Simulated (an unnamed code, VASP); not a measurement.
# Cross-check of Ni4P (P/Ni(100)) between VASP and the unnamed code, part 2 of 2

Wanted: the spread between two codes on one cell, functional and k mesh. The cell is taken from a series of runs on this material, whose earlier steps may have relaxed, scaled, displaced or heated it; both programs get it as it stands.

VASP 6.6.1 and the unnamed code.

So far: Starting point; the unnamed code: relaxation, PBE.

### Step 3. VASP: single point, PBE

Level of this step: PBE, spin-polarised from a ferromagnetic start; plane waves and PAW (Ni, P) (VASP).

The same cell, functional, mesh and smearing now go to VASP, with its own data sets and cutoff.

Lines of VASP's logs that name or quote its potential files are left out.

File INCAR:

```
SYSTEM = Ni4P
PREC = Accurate
ENCUT = 520
EDIFF = 1E-06
NELM = 200
ISMEAR = -1
SIGMA = 0.1
LREAL = .FALSE.
ALGO = Normal
GGA = PE
NBANDS = 33
ISPIN = 2
MAGMOM = 0.76 0.67 0.56 0.05 0
LASPH = .TRUE.
LMAXMIX = 4
LORBIT = 11
LWAVE = .FALSE.
LCHARG = .FALSE.
ISIF = 2
LDIPOL = .TRUE.
IDIPOL = 3
DIPOL = 0.5 0.5 0.503
LVHAR = .TRUE.
GGA_COMPAT = .FALSE.
NELMDL = -8
KPAR = 4
```

File POSCAR:

```
Ni4P
1.0
    2.4890158698      0.0000000000      0.0000000000
    0.0000000000      2.4890158698      0.0000000000
    0.0000000000      0.0000000000     24.8367041378
Ni P
4 1
Direct
    0.5000000262      0.5000000262      0.3623669208
    0.0000000262      0.0000000262      0.4332297853
    0.5000000262      0.5000000262      0.5049843945
    0.0000000262      0.0000000262      0.5731686830
    0.5000000262      0.5000000262      0.6376330737
```

File KPOINTS:

```
Automatic mesh
0
Gamma
12 12 1
0 0 0
```

Potentials, in the order of the species: Ni and P (PBE family, release 64).

The run is started by

```sh
> mpirun -np 4 vasp_std
```

Numbers of over 12 decimals in the logs are rounded to 6 here.

The program printed:

```text
[banner, memory and clock lines left out]
running    4 mpi-ranks, on    1 nodes
 distrk:  each k-point on    1 cores,    4 groups
 distr:  one band on    1 cores,    1 groups

 POSCAR found type information on POSCAR NiP
 POSCAR found :  2 types and       5 ions
 LDA part: xc-table for (Slater+PW92), standard interpolation
 POSCAR, INCAR and KPOINTS ok, starting setup
 FFT: planning ... GRIDC
 FFT: planning ... GRID_SOFT
 FFT: planning ... GRID
 WAVECAR not read
 entering main loop
       N       E                     dE             d eps       ncg     rms          rms(c)
DAV:   1     0.316486585313E+03    0.31649E+03   -0.19390E+04  3696   0.137E+03
DAV:   2    -0.548042689305E+01   -0.32197E+03   -0.30333E+03  3801   0.313E+02
DAV:   3    -0.297695681008E+02   -0.24289E+02   -0.23390E+02  4316   0.114E+02
DAV:   4    -0.304277453371E+02   -0.65818E+00   -0.65338E+00  4454   0.181E+01
DAV:   5    -0.304453947486E+02   -0.17649E-01   -0.17641E-01  4750   0.241E+00
DAV:   6    -0.304460184157E+02   -0.62367E-03   -0.62361E-03  4818   0.449E-01
DAV:   7    -0.304460496030E+02   -0.31187E-04   -0.31187E-04  5377   0.870E-02
DAV:   8    -0.304460501855E+02   -0.58251E-06   -0.58254E-06  3802   0.103E-02    0.216E+01
DAV:   9    -0.452254634681E+02   -0.14779E+02   -0.12309E+02  4566   0.171E+02    0.305E+01
DAV:  10    -0.442753639419E+02    0.95010E+00   -0.10559E+02  5497   0.149E+02    0.419E+01
DAV:  11    -0.284641470574E+02    0.15811E+02   -0.68847E+01  5527   0.679E+01    0.194E+01
DAV:  12    -0.300575356800E+02   -0.15934E+01   -0.48591E+01  4855   0.939E+01    0.202E+01
DAV:  13    -0.279615830309E+02    0.20960E+01   -0.13089E+01  4338   0.513E+01    0.146E+01
DAV:  14    -0.291271107067E+02   -0.11655E+01   -0.13651E+01  4566   0.457E+01    0.244E+01
[...]
DAV:  41    -0.264724894700E+02   -0.61153E-05   -0.86592E-08  2665   0.388E-03    0.124E-03
DAV:  42    -0.264724947508E+02   -0.52808E-05   -0.50781E-08  2566   0.155E-03    0.803E-04
DAV:  43    -0.264725010553E+02   -0.63045E-05   -0.34606E-08  2576   0.164E-03    0.503E-04
DAV:  44    -0.264725068753E+02   -0.58201E-05   -0.32163E-08  2506   0.143E-03    0.444E-04
DAV:  45    -0.264725088638E+02   -0.19885E-05   -0.15766E-08  2616   0.124E-03    0.209E-04
DAV:  46    -0.264725113949E+02   -0.25310E-05   -0.14954E-08  2595   0.797E-04    0.388E-04
DAV:  47    -0.264725125940E+02   -0.11991E-05   -0.45668E-09  2578   0.859E-04    0.222E-04
DAV:  48    -0.264725132300E+02   -0.63599E-06   -0.43671E-09  2576   0.325E-04
   1 F= -.26472513E+02 E0= -.26362690E+02  d E =-.219646E+00  mag=     1.8669
```

Parts of OUTCAR (step 3):

```text
ion  position               nearest neighbor table
   1  0.500  0.500  0.362-   2 2.49   2 2.49   2 2.49   2 2.49
   2  0.000  0.000  0.433-   1 2.49   1 2.49   1 2.49   1 2.49   3 2.50   3 2.50   3 2.50   3 2.50

  LATTYP: Found a simple tetragonal cell.
 ALAT       =     2.4890158698
 C/A-ratio  =     9.9785238170

 Subroutine GETGRP returns: Found  8 space group operations
 (whereof  8 operations were pure point group operations)

The static configuration has the point symmetry C_4v.

 Found     28 irreducible k-points:

   k-points           NKPTS =     28   k-points in BZ     NKDIM =     28   number of bands    NBANDS=     33

   dimension x,y,z NGX =    20 NGY =   20 NGZ =  192
   dimension x,y,z NGXF=    40 NGYF=   40 NGZF=  384

   ENCUT  =  520.0 eV  38.22 Ry    6.18 a.u.   4.63  4.63 46.18*2*pi/ulx,y,z

   NELECT =      45.0000    total number of electrons

 k-points in reciprocal lattice and weights: Automatic mesh
   0.00000000  0.00000000  0.00000000       0.007
   0.08333333  0.00000000  0.00000000       0.028
   0.16666667  0.00000000  0.00000000       0.028
   0.25000000  0.00000000  0.00000000       0.028
   0.33333333  0.00000000  0.00000000       0.028
   0.41666667  0.00000000  0.00000000       0.028
   0.50000000  0.00000000  0.00000000       0.014
   0.08333333  0.08333333  0.00000000       0.028
   0.16666667  0.08333333  0.00000000       0.056
[...]
0.50000000  0.41666667  0.00000000       0.028
   0.50000000  0.50000000  0.00000000       0.007

 dipolmoment           0.000000      0.000000     -0.000833 electrons x Angstroem

 average (electrostatic) potential at core
       1 -90.5022       2 -90.7836       3 -90.7271       4 -91.1043       5 -88.9533

 E-fermi :   0.5543

 spin component 1
 k-point     1 :       0.0000    0.0000    0.0000
  band No.  band energies     occupation
    ...
     21      -0.3831      0.99992
     22      -0.1122      0.99873
     23      -0.0083      0.99641
     24      -0.0083      0.99641
     25       0.0485      0.99368
     26       1.8119      0.00000
     27       4.7446      0.00000
     28       5.3514      0.00000
     29       5.8922      0.00000
     30       6.1692      0.00000
    ...

 k-point     2 :       0.0833    0.0000    0.0000
  band No.  band energies     occupation
    ...
     21      -0.3388      0.99987
     22      -0.2079      0.99951
     23      -0.0103      0.99648
     24       0.0525      0.99342
     25       0.2266      0.96363
     26       2.2425      0.00000
     27       4.4311      0.00000
     28       4.9146      0.00000
     29       5.5270      0.00000
     30       6.0569      0.00000
    ...

 k-point     3 :       0.1667    0.0000    0.0000
  band No.  band energies     occupation
    ...
     20      -0.5125      0.99998
     21      -0.3464      0.99988
     22      -0.3220      0.99984
     23      -0.0628      0.99792
     24       0.0691      0.99225
     25       0.8321      0.05850
     26       2.2250      0.00000
     27       3.1836      0.00000
     28       5.4195      0.00000
     29       6.0520      0.00000
    ...

 k-point     4 :       0.2500    0.0000    0.0000
  band No.  band energies     occupation
    ...
     21      -0.3686      0.99990
     22      -0.3181      0.99984
     23      -0.0443      0.99749
     24       0.0305      0.99472
     25       0.5271      0.56753
     26       1.9113      0.00000
     27       4.2573      0.00000
     28       6.2220      0.00000
     29       6.9165      0.00000
     30       7.1850      0.00000
    ...

 k-point     5 :       0.3333    0.0000    0.0000
  band No.  band energies     occupation
    ...
     21      -0.3193      0.99984
     22      -0.1192      0.99881
     23      -0.0481      0.99759
     24      -0.0283      0.99706
     25       0.5258      0.57067
     26       2.6979      0.00000
     27       5.2528      0.00000
     28       5.8553      0.00000
     29       6.7862      0.00000
     30       7.5153      0.00000
    ...

 k-point     6 :       0.4167    0.0000    0.0000
  band No.  band energies     occupation
    ...
     20      -0.3618      0.99989
     21      -0.1188      0.99881
     22      -0.0584      0.99782
     23      -0.0337      0.99721
     24       0.4548      0.73005
     25       0.9201      0.02512
     26       2.7885      0.00000
     27       4.4338      0.00000
     28       5.1762      0.00000
     29       5.8201      0.00000
    ...

  Total        0.9928243      0.9928243      0.5605573      0.0000000     -0.0000000      0.0000000
  in kB       10.3379325     10.3379325      5.8368871      0.0000000     -0.0000000      0.0000000
  external PRESSURE =       8.8375840 kB  Pullay stress =       0.0000000 kB

  energy-cutoff  :      520.00
  volume of cell :      153.87
      direct lattice vectors                 reciprocal lattice vectors
     2.489015870  0.000000000  0.000000000     0.401765217  0.000000000  0.000000000
     0.000000000  2.489015870  0.000000000     0.000000000  0.401765217  0.000000000
     0.000000000  0.000000000 24.836704138     0.000000000  0.000000000  0.040262991

 POSITION                                       TOTAL-FORCE (eV/Angst)
 -----------------------------------------------------------------------------------
      1.24451      1.24451      9.00000         0.000000      0.000000      0.335292
      0.00000      0.00000     10.76000         0.000000      0.000000     -0.243060
      1.24451      1.24451     12.54215         0.000000      0.000000     -0.956909
      0.00000      0.00000     14.23562         0.000000     -0.000000      0.954565
      1.24451      1.24451     15.83670         0.000000      0.000000     -0.089888
 -----------------------------------------------------------------------------------
    total drift:                               -0.000009     -0.000009      0.000001

  FREE ENERGIE OF THE ION-ELECTRON SYSTEM (eV)
  ---------------------------------------------------
  free  energy   TOTEN  =       -26.4725132300 eV

  energy  without entropy=      -26.2528673495  energy(sigma->0) =      -26.36269029

 vacuum level on the upper side and lower side of the slab         5.414         5.438

 total charge
# of ion       s       p       d       tot
------------------------------------------
    1        0.469   0.335   8.315   9.119
    2        0.490   0.486   8.312   9.287
    3        0.500   0.502   8.344   9.346
    4        0.496   0.604   8.456   9.556
    5        1.101   1.293   0.000   2.394
--------------------------------------------------
tot          3.055   3.221  33.427  39.703

 magnetization (x)
# of ion       s       p       d       tot
------------------------------------------
    1       -0.002  -0.017   0.752   0.733
    2       -0.006  -0.021   0.649   0.622
    3       -0.004  -0.015   0.504   0.486
    4       -0.002  -0.006   0.071   0.063
    5       -0.001   0.002   0.000   0.001
--------------------------------------------------
tot         -0.015  -0.058   1.977   1.905

[... 6 further parts left out ...]
```

### Step 4. Differences

Known differences besides the potentials themselves: VASP starts from the moments at which the unnamed code ended; the data sets differ in valence electrons: 77 a cell in the unnamed code, 45 in VASP; the data sets hold 77 valence electrons in the unnamed code (default PAW (the set named soft_2) files) and 45 in VASP; the cutoff is 420 eV in the unnamed code and 520 eV in VASP. Total energies have different zeros and are not compared.

Forces (eV/Å; atoms numbered as in POSCAR):

```csv
atom,"unnamed code x, y, z","VASP x, y, z"
Ni1,"0.000, 0.000, 0.344","0.000, 0.000, 0.335"
Ni2,"0.000, 0.000, -0.251","0.000, 0.000, -0.243"
Ni3,"0.000, 0.000, -0.979","0.000, 0.000, -0.957"
Ni4,"0.000, 0.000, 0.971","0.000, 0.000, 0.955"
P5,"0.000, 0.000, -0.085","0.000, 0.000, -0.090"
```

The forces differ by 7.9 meV/Å r.m.s., which is 2.1 % of the r.m.s. force of 0.37 eV/Å (both taken over all components).

### Step 5. What came out

```json
{"r.m.s. force difference (single point, PBE)": "2.1 % of the r.m.s. force"}
```

**Reading.** The r.m.s. force difference is 2.1 % of the r.m.s. force (single point, PBE), within the 3 % picked in this series as the mark of a large difference. 1 further run of this series is not shown here. How closely two codes agree says nothing of how well the functional describes the real material.

[Lines on the potential files, build, host, timing and source positions are cut from VASP's logs without a mark.]

[Logs are printed without paths, hosts, clocks, repeated set-up lines and the standing remarks that a program may print on its own settings, such as how far it seeks lower states.]

[Hosts, paths, dates, database ids (printed as entryN), source tags and the programs' standing remarks are cut or masked in the printed files.]
